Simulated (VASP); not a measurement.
VASP runs on Na$_{3}$Bi (space group P6_3/mmc) share one base input (LDA (Ceperley-Alder, Perdew-Zunger), plane waves, VASP's LDA PAW potentials (set 64)) and change the settings named in each case.

KPOINTS:
```
Automatic mesh
0
Gamma
5 5 3
0 0 0
```

INCAR:
```
ISIF = 2   ! forces and stress, cell fixed
LREAL = .False.   ! projection in real space or not
PREC = Accurate
LMAXMIX = 4
SIGMA = 0.05
NELM = 100
ALGO = Normal
ENCUT = 300
LCHARG = .False.
SYSTEM = Na3Bi
LWAVE = .False.
LASPH = .True.   ! aspherical one-centre terms
EDIFF = 1E-6   ! SCF stop (eV)
ISMEAR = -1   ! Fermi-Dirac
```

**POSCAR**
```
Na3Bi
1.0
  5.4200400000   0.0000000000   0.0000000000
 -2.7100200000   4.6938920000   0.0000000000
  0.0000000000   0.0000000000   9.6533600000
Na Bi
6 2
Cartesian
 -0.0000027100   3.1292628980   8.8549305944
  2.7100227100   1.5646291020   0.7984294056
  2.7100227100   1.5646291020   4.0282505944
 -0.0000027100   3.1292628980   5.6251094056
  0.0000000000   0.0000000000   2.4133400000
  0.0000000000   0.0000000000   7.2400200000
  2.7100227100   1.5646291020   7.2400200000
 -0.0000027100   3.1292628980   2.4133400000
```

POTCAR, in this order: Na_pv Bi_d (LDA.64 set). Program: vasp_std.

```tsv
change	E(σ→0) (eV/atom)	pressure (GPa)	−TS (eV)
base run	-2.6425	-1.34	-0.0049
GGA = PS, POTCAR Na_pv Bi_d (PBE.64 set)	-2.5072	…	-0.0049
GGA_COMPAT = .FALSE., LNONCOLLINEAR = .TRUE., LSORBIT = .TRUE., MAGMOM = 0.0 0.0 0.0 0.0 0.0 0.0 0.0 0.0 0.0 0.0 0.0 0.0 0.0 0.0 0.0 0.0 0.0 0.0 0.0 0.0 0.0 0.0 0.0 0.0, program vasp_ncl	-2.8406	…	-0.0032
KPOINTS 4×4×2 Γ-centred mesh	-2.6372	-1.30	-0.0092
```

Q: Some entries are withheld; supply them.

A: 
- GGA = PS, POTCAR Na_pv Bi_d (PBE.64 set), pressure (GPa): -0.19
- GGA_COMPAT = .FALSE., LNONCOLLINEAR = .TRUE., LSORBIT = .TRUE., MAGMOM = 0.0 0.0 0.0 0.0 0.0 0.0 0.0 0.0 0.0 0.0 0.0 0.0 0.0 0.0 0.0 0.0 0.0 0.0 0.0 0.0 0.0 0.0 0.0 0.0, program vasp_ncl, pressure (GPa): -1.22

Energies of different potentials or functionals have different zeros.  Unless said otherwise, spin-orbit coupling is left out, though it shifts the bands of the heavy elements here. At 300 eV the pressure can carry a Pulay error. −TS (per cell) changes more with the k-mesh than with spin-orbit coupling, so its small shifts here aren't physical trends.

Left out are runs that ran out of time, are held back, or changed the cell or the kind of run, fixed moments of cells without a moment, rows past the twelfth, gaps on odd meshes, pressures of charged cells and columns that move by less than the noise.

The structure comes from a computed database's Na3Bi entry (P6_3/mmc); how it stands against other phases isn't given here. The cell was not relaxed at this level.
